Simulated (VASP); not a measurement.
# CoTePb2F6 (I4/mmm) in VASP: single point with PBE

Aim: the single point of CoTePb2F6 with PBE.

Program: VASP 6.6.1. These are calculated values, not measurements. Logs are shortened: lines on timing, memory, paths and dates and some standing lists are left out, and cuts for length are marked.

## (1) The crystal as given

Symmetry: I4/mmm, No. 139, tetragonal system. Conventional cell: a = 5.956 Å, b = 5.956 Å, c = 8.421 Å, α = 90.00°, β = 90.00°, γ = 90.00°. Pb (site symmetry -4m2) has 12 F at 2.98 Å as nearest neighbours. Co (site symmetry 4/mmm) is surrounded by 6 F at 2.19 to 2.20 Å. Te (site symmetry 4/mmm) has 6 F at 2.01 to 2.02 Å as nearest neighbours. F (site symmetry m2m) has 1 Te at 2.01 Å and 1 Co at 2.20 Å as nearest neighbours. Around F (site symmetry 4mm) lie 1 Te at 2.02 Å and 1 Co at 2.19 Å.

The cell was built by a generator and needn't be a form met in nature.

## (2) Single point, PBE

INCAR reads:

```
SYSTEM = CoTePb2F6
PREC = Accurate
ENCUT = 520
EDIFF = 1E-6
ISMEAR = -1
SIGMA = 0.0572
LREAL = .FALSE.
LASPH = .TRUE.
NELM = 100
ALGO = Normal
ISIF = 2
LWAVE = .FALSE.
LCHARG = .TRUE.
GGA = PE
LELF = .TRUE.
LVHAR = .TRUE.
NBANDS = 54
```

KPOINTS reads:

```
regular mesh
0
G
  8 8 8
  0 0 0
```

POSCAR reads:

```
CoTePb2F6
1.0
   -2.9781270000      2.9781270000      4.2104430000
    2.9781270000     -2.9781270000      4.2104430000
    2.9781270000      2.9781270000     -4.2104430000
Pb Co Te F
2 1 1 6
Direct
    0.2500000000      0.7500000000      0.5000000000
    0.7500000000      0.2500000000      0.5000000000
    0.0000000000      0.0000000000      0.0000000000
    0.5000000000      0.5000000000      0.0000000000
    0.2614500000      0.2614500000      0.5229000000
    0.2614500000      0.7385500000      0.0000000000
    0.7385500000      0.7385500000      0.4771000000
    0.7385500000      0.2614500000      0.0000000000
    0.2596000000      0.2596000000      0.0000000000
    0.7404000000      0.7404000000      0.0000000000
```

Potentials or basis: VASP PAW PBE potentials, release 64 (Pb_d, Co, Te, F).

The run is started by

```bash
$ cat potpaw_PBE.64/Pb_d/POTCAR potpaw_PBE.64/Co/POTCAR potpaw_PBE.64/Te/POTCAR potpaw_PBE.64/F/POTCAR > POTCAR
$ mpirun -np 1 vasp_std > vasp.out
```

OUTCAR:

```text
SYSTEM = CoTePb2F6
   PREC = Accurate
   ENCUT = 520
   EDIFF = 1E-6
   ISMEAR = -1
   LREAL = .FALSE.
   LASPH = .TRUE.
   NELM = 100
   ISIF = 2
   GGA = PE

 ion  position               nearest neighbor table
   1  0.250  0.750  0.500-   9 2.98  10 2.98   9 2.98  10 2.98   6 2.98   7 2.98   8 2.98   5 2.98
                             6 2.98   8 2.98   5 2.98   7 2.98   4 3.65   4 3.65   4 3.65   4 3.65
   2  0.750  0.250  0.500-   9 2.98  10 2.98   9 2.98  10 2.98   8 2.98   7 2.98   6 2.98   5 2.98
                             8 2.98   6 2.98   7 2.98   5 2.98   4 3.65   4 3.65   4 3.65   4 3.65
   3  0.000  0.000  0.000-   9 2.19  10 2.19   8 2.20   5 2.20   6 2.20   7 2.20
   4  0.500  0.500  0.000-   5 2.01   6 2.01   7 2.01   8 2.01   9 2.02  10 2.02   1 3.65   2 3.65
                             1 3.65   2 3.65   1 3.65   2 3.65   1 3.65   2 3.65
   5  0.261  0.261  0.523-   4 2.01   3 2.20   1 2.98   2 2.98   1 2.98   2 2.98
   6  0.261  0.739  0.000-   4 2.01   3 2.20   2 2.98   1 2.98   1 2.98   2 2.98
   7  0.739  0.739  0.477-   4 2.01   3 2.20   1 2.98   2 2.98   2 2.98   1 2.98
   8  0.739  0.261  0.000-   4 2.01   3 2.20   1 2.98   2 2.98   2 2.98   1 2.98
   9  0.260  0.260  0.000-   4 2.02   3 2.19   1 2.98   2 2.98   1 2.98   2 2.98
  10  0.740  0.740  0.000-   4 2.02   3 2.19   1 2.98   2 2.98   1 2.98   2 2.98

  LATTYP: Found a body centered tetragonal cell.
 ALAT       =     5.9562540000
 C/A-ratio  =     1.4137889351

  Lattice vectors:

 A1 = (  -2.9781270000,   2.9781270000,   4.2104430000)
 A2 = (   2.9781270000,  -2.9781270000,   4.2104430000)
 A3 = (   2.9781270000,   2.9781270000,  -4.2104430000)

Analysis of symmetry for initial positions (statically):
=====================================================================
 Subroutine PRICEL returns:
 Original cell was already a primitive cell.

 Routine SETGRP: Setting up the symmetry group for a
 body centered tetragonal supercell.

 Subroutine GETGRP returns: Found 16 space group operations
 (whereof 16 operations were pure point group operations)
 out of a pool of 16 trial point group operations.

The static configuration has the point symmetry D_4h.

Analysis of symmetry for dynamics (positions and initial velocities):
=====================================================================
 Subroutine PRICEL returns:
 Original cell was already a primitive cell.

 Routine SETGRP: Setting up the symmetry group for a
 body centered tetragonal supercell.

 Subroutine GETGRP returns: Found 16 space group operations
 (whereof 16 operations were pure point group operations)
 out of a pool of 16 trial point group operations.

The dynamic configuration has the point symmetry D_4h.

 Subroutine INISYM returns: Found 16 space group operations
 (whereof 16 operations are pure point group operations),
 and found     1 'primitive' translations

----------------------------------------------------------------------------------------

                                     Primitive cell

  volume of cell :     149.3737

  direct lattice vectors                    reciprocal lattice vectors
    -2.978127000  2.978127000  4.210443000     0.000000000  0.167890758  0.118752350
     2.978127000 -2.978127000  4.210443000     0.167890758  0.000000000  0.118752350
     2.978127000  2.978127000 -4.210443000     0.167890758  0.167890758  0.000000000

  length of vectors
     5.955359864  5.955359864  5.955359864     0.205643933  0.205643933  0.237433387

  position of ions in fractional coordinates (direct lattice)
     0.250000000  0.750000000  0.500000000
     0.750000000  0.250000000  0.500000000
     0.000000000  0.000000000  0.000000000
     0.500000000  0.500000000  0.000000000
     0.261450000  0.261450000  0.522900000
     0.261450000  0.738550000  0.000000000
     0.738550000  0.738550000  0.477100000
     0.738550000  0.261450000  0.000000000
     0.259600000  0.259600000  0.000000000
     0.740400000  0.740400000  0.000000000

  ion indices of the primitive-cell ions
   primitive index   ion index
                 1           1
                 2           2
                 3           3
                 4           4
                 5           5
                 6           6
                 7           7
                 8           8
                 9           9
                10          10

----------------------------------------------------------------------------------------

 KPOINTS: regular mesh

Automatic generation of k-mesh.
 Grid dimensions read from file:
 generate k-points for:    8    8    8

 Generating k-lattice:

  Cartesian coordinates                     Fractional coordinates (reciprocal lattice)
     0.000000000  0.020986345  0.014844044     0.125000000 -0.000000000  0.000000000
     0.020986345  0.000000000  0.014844044    -0.000000000  0.125000000  0.000000000
     0.020986345  0.020986345  0.000000000     0.000000000  0.000000000  0.125000000

  Length of vectors
     0.025705492  0.025705492  0.029679173

  Shift w.r.t. Gamma in fractional coordinates (k-lattice)
     0.000000000  0.000000000  0.000000000

 Subroutine IBZKPT returns following result:
 ===========================================

 Found     59 irreducible k-points:

 Following reciprocal coordinates:
            Coordinates               Weight
  0.000000  0.000000  0.000000      1.000000
  0.125000  0.000000  0.000000      8.000000
  0.250000  0.000000  0.000000      8.000000
  0.375000  0.000000  0.000000      8.000000
  0.500000  0.000000  0.000000      4.000000
  0.125000  0.125000  0.000000      8.000000
[... 16 lines left out ...]
  0.250000  0.125000  0.125000     16.000000
  0.375000  0.125000  0.125000      8.000000
 [... further k-points ...]
   k-points           NKPTS =     59   k-points in BZ     NKDIM =     59   number of bands    NBANDS=     54
   number of dos      NEDOS =    301   number of ions     NIONS =     10
   total plane-waves  NPLWV = 110592
   dimension x,y,z NGX =    48 NGY =   48 NGZ =   48
   dimension x,y,z NGXF=    96 NGYF=   96 NGZF=   96
   ions per type =               2   1   1   6
   NGX,Y,Z   is equivalent  to a cutoff of  13.40, 13.40, 13.40 a.u.
   NGXF,Y,Z  is equivalent  to a cutoff of  26.80, 26.80, 26.80 a.u.
 SYSTEM =  CoTePb2F6
   PREC   = accura    normal or accurate (medium, high low for compatibility)
   ISTART =      0    job   : 0-new  1-cont  2-samecut
   ICHARG =      2    charge: 1-file 2-atom 10-const
   ISPIN  =      1    spin polarized calculation?
   LNONCOLLINEAR =      F non collinear calculations
   LSORBIT =      F    spin-orbit coupling
   LASPH  =      T    aspherical Exc in radial PAW
   ENCUT  =  520.0 eV  38.22 Ry    6.18 a.u.  11.07 11.07 11.07*2*pi/ulx,y,z
   NELM   =    100;   NELMIN=  2; NELMDL= -5     # of ELM steps
   EDIFF  = 0.1E-05   stopping-criterion for ELM
   LREAL  =      F    real-space projection
   EDIFFG = 0.1E-04   stopping-criterion for IOM
   NSW    =      0    number of steps for IOM
   IBRION =     -1    ionic relax: 0-MD 1-quasi-New 2-CG
   NFREE  =      0    steps in history (QN), initial steepest desc. (CG)
   ISIF   =      2    stress and relaxation
   ISYM   =      2    0-nonsym 1-usesym 2-fastsym
   POTIM  = 0.5000    time-step for ionic-motion
   TEBEG  =    0.0;   TEEND  =   0.0 temperature during run
   PSTRESS=    0.0 pullay stress
   NELECT =      85.0000    total number of electrons
   NUPDOWN=      -1.0000    fix difference up-down
   EMIN   =  10.00;   EMAX   =-10.00  energy-range for DOS
   EFERMI =   0.00;   METHOD = LEGACY
   ISMEAR =    -1;   SIGMA  =   0.06  broadening in eV -4-tet -1-fermi 0-gaus
   EFERMI_NEDOS =   21; number of points for ismear=-14 and -15
   IALGO  =     38    algorithm
   IMIX   =      4    mixing-type and parameters
     AMIX     =   0.40;   BMIX     =  1.00
     AMIX_MAG =   1.60;   BMIX_MAG =  1.00
  volume/ion in A,a.u.               =      14.94       100.80
  Fermi-wavevector in a.u.,A,eV,Ry     =   1.356614  2.563629 25.040196  1.840402
  Thomas-Fermi vector in A             =   2.483603
   LORBIT       =      0    0 simple, 1 ext, 2 COOP (PROOUT), +10 PAW based schemes
   GGA     = PE    functional components
[... 5 lines left out ...]
 non-spin polarized calculation
  energy-cutoff  :      520.00
  volume of cell :      149.37
 maximum number of plane-waves:      4044
 NGX is ok and might be reduce to    48
   NGX = 23   NGY = 23   NGZ = 23

 number of electron      85.0000035 magnetization

 Free energy of the ion-electron system (eV)
  ---------------------------------------------------
  ext. energy  EPLUGINS =         0.00000000
  ---------------------------------------------------
  free energy    TOTEN  =       -36.85489210 eV

  energy without entropy =      -36.75337766  energy(sigma->0) =      -36.80413488

 E-fermi :   7.5046     XC(G=0): -10.5017

 val. band max:        7.4975654042   @ k =   0.2500   0.2500   0.2500
 cond. band min:       7.5066576197   @ k =   0.3750   0.1250   0.1250
 fundamental gap:      0.0090922154
 Fermi energy:         7.5045777477

 k-point     1 :       0.0000    0.0000    0.0000
  band No.  band energies     occupation
      1     -19.4312      2.00000
      2     -18.7208      2.00000
      3     -18.7208      2.00000
      4     -18.6584      2.00000
      5     -18.3751      2.00000
      6     -18.3461      2.00000
[... 46 lines left out ...]
     53      13.5258      0.00000
     54      13.5308      0.00000

 k-point     2 :       0.1250    0.0000    0.0000
  band No.  band energies     occupation
      1     -19.4189      2.00000
      2     -18.7293      2.00000
      3     -18.7167      2.00000
      4     -18.6592      2.00000
      5     -18.3791      2.00000
      6     -18.3502      2.00000
[... 46 lines left out ...]
     53      13.8546      0.00000
     54      13.8585      0.00000
[... 1195 lines left out ...]
     53      14.7439      0.00000
     54      15.2191      0.00000

 k-point    24 :       0.3750    0.1250    0.1250
  band No.  band energies     occupation
      1     -19.3240      2.00000
      2     -18.7808      2.00000
      3     -18.7102      2.00000
      4     -18.6567      2.00000
      5     -18.4235      2.00000
      6     -18.3704      2.00000
[... 46 lines left out ...]
     53      15.0674      0.00000
     54      15.1093      0.00000

 [... further k-points ...]

------------------------ aborting loop because EDIFF is reached ----------------------------------------

  FORCE on cell =-STRESS in cart. coord.  units (eV):
  Direction    XX          YY          ZZ          XY          YZ          ZX
  --------------------------------------------------------------------------------------
  -------------------------------------------------------------------------------------
  Total       17.7221825     17.7221825     17.0422800      0.0000000     -0.0000000      0.0000000
  in kB      190.0875067    190.0875067    182.7948968      0.0000000     -0.0000000      0.0000000
  external PRESSURE =     187.6566367 kB  Pullay stress =       0.0000000 kB

 VOLUME and BASIS-vectors are now :
 -----------------------------------------------------------------------------
  energy-cutoff  :      520.00
  volume of cell :      149.37
      direct lattice vectors                 reciprocal lattice vectors
    -2.978127000  2.978127000  4.210443000     0.000000000  0.167890758  0.118752350
     2.978127000 -2.978127000  4.210443000     0.167890758  0.000000000  0.118752350
     2.978127000  2.978127000 -4.210443000     0.167890758  0.167890758  0.000000000

 POSITION                                       TOTAL-FORCE (eV/Angst)
 -----------------------------------------------------------------------------------
      2.97813      0.00000      2.10522        -0.000000      0.000000      0.000000
      0.00000      2.97813      2.10522        -0.000000      0.000000      0.000000
      0.00000      0.00000      0.00000        -0.000000      0.000000      0.000000
      0.00000      0.00000      4.21044        -0.000000      0.000000      0.000000
      1.55726      1.55726      0.00000        -1.929644     -1.929644      0.000000
      1.42086     -1.42086      4.21044         1.929644     -1.929644      0.000000
      1.42086      1.42086      4.21044         1.929644      1.929644     -0.000000
     -1.42086      1.42086      4.21044        -1.929644      1.929644      0.000000
      0.00000      0.00000      2.18606        -0.000000     -0.000000     -2.559221
      0.00000      0.00000      6.23482        -0.000000      0.000000      2.559221
 -----------------------------------------------------------------------------------
    total drift:                                0.000000     -0.000000     -0.000000

  FREE ENERGIE OF THE ION-ELECTRON SYSTEM (eV)
  ---------------------------------------------------
  free  energy   TOTEN  =       -36.8548920977 eV

  energy  without entropy=      -36.7533776601  energy(sigma->0) =      -36.80413488
```

Run time: 24 min. Hardware: 1 thread of AMD EPYC 7R13 (Zen 3), shared host; peak memory 0.57 GiB.

Results:

| Property | Result |
| --- | --- |
| Free energy | -36.8549 eV |
| Pressure | 18.8 GPa |
| Largest force | 2.729 eV/Å |
| Band gap on the k mesh | none (metal or under the smearing width) |

Forces on the atoms (eV/Å):
```
Pb   0.000  0.000  0.000
Pb   0.000  0.000  0.000
Co   0.000  0.000  0.000
Te   0.000  0.000  0.000
F   -1.930 -1.930  0.000
F    1.930 -1.930  0.000
F    1.930  1.930  0.000
F   -1.930  1.930  0.000
F    0.000  0.000 -2.559
F    0.000  0.000  2.559
```

Caveat: so large a pressure means that the cell lies far from this level's equilibrium, or that cutoff or potentials fall short; an odd number of electrons without spin polarisation forces a metal; a magnetic or distorted state may lie lower; the run has no spin polarisation; semilocal functionals often make such compounds metallic where correlation or magnetic order opens a gap, which also shifts bond lengths.
